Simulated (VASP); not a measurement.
Here is a VASP 6.6.1 calculation.

File POSCAR:

```
KSc
1.0
   -0.0454826600      3.0048872700      3.0322061400
    3.0161138200     -0.0623046900      3.0490281700
    2.9167468800      2.9223423600      0.0370622500
Sc K
1 1
Direct
    0.9933310000      0.0011020000      0.0265190000
    0.4902600000      0.4963380000      0.5120180000
```

File INCAR.step1:

```
SYSTEM = KSc
PREC = Accurate
ENCUT = 520
ISMEAR = -5
SIGMA = 0.1
LREAL = .FALSE.
LASPH = .TRUE.
NELM = 100
NBANDS = 17
GGA = PE
ALGO = Normal
EDIFF = 1E-4
LWAVE = .TRUE.
LCHARG = .FALSE.
```

INCAR.step2

```
SYSTEM = KSc
PREC = Accurate
ENCUT = 520
EDIFF = 1E-6
ISMEAR = -5
SIGMA = 0.1
LREAL = .FALSE.
LASPH = .TRUE.
NELM = 100
ALGO = Normal
ISIF = 2
LWAVE = .FALSE.
LCHARG = .FALSE.
METAGGA = R2SCAN
LMIXTAU = .TRUE.
NBANDS = 17
ISTART = 1
```

KPOINTS

```
regular mesh
0
G
  5 5 5
  0 0 0
```

Potentials or basis: VASP PAW PBE potentials, release 64 (Sc_sv, K_sv).

Launch:

```bash
$ cat potpaw_PBE.64/Sc_sv/POTCAR potpaw_PBE.64/K_sv/POTCAR > POTCAR
$ cp INCAR.step1 INCAR
$ mpirun -np 1 vasp_std > vasp.out
$ cp INCAR.step2 INCAR
$ mpirun -np 1 vasp_std > vasp.out
```

Task: Estimate the pressure.

Result: 7.8 GPa.

Task: Predict the band gap on the k mesh.

Result: None (metal or under the smearing width).

Forces in eV/Å, atoms in the order of the input:
```
Sc  -0.044 -0.039 -0.008
K    0.044  0.039  0.008
```

Caveat: the k mesh is coarse (spacing up to 0.37 Å⁻¹), so the values aren't converged; the PAW data sets were made with another functional, which shifts forces and pressure a little; tetrahedron occupations give inexact forces and stress in metals.

The r2SCAN single point behind this (2 atoms in its input) took 2.2 min of wall time on one MPI rank of Intel Xeon Platinum 8375C (Ice Lake). The host was shared with other jobs.
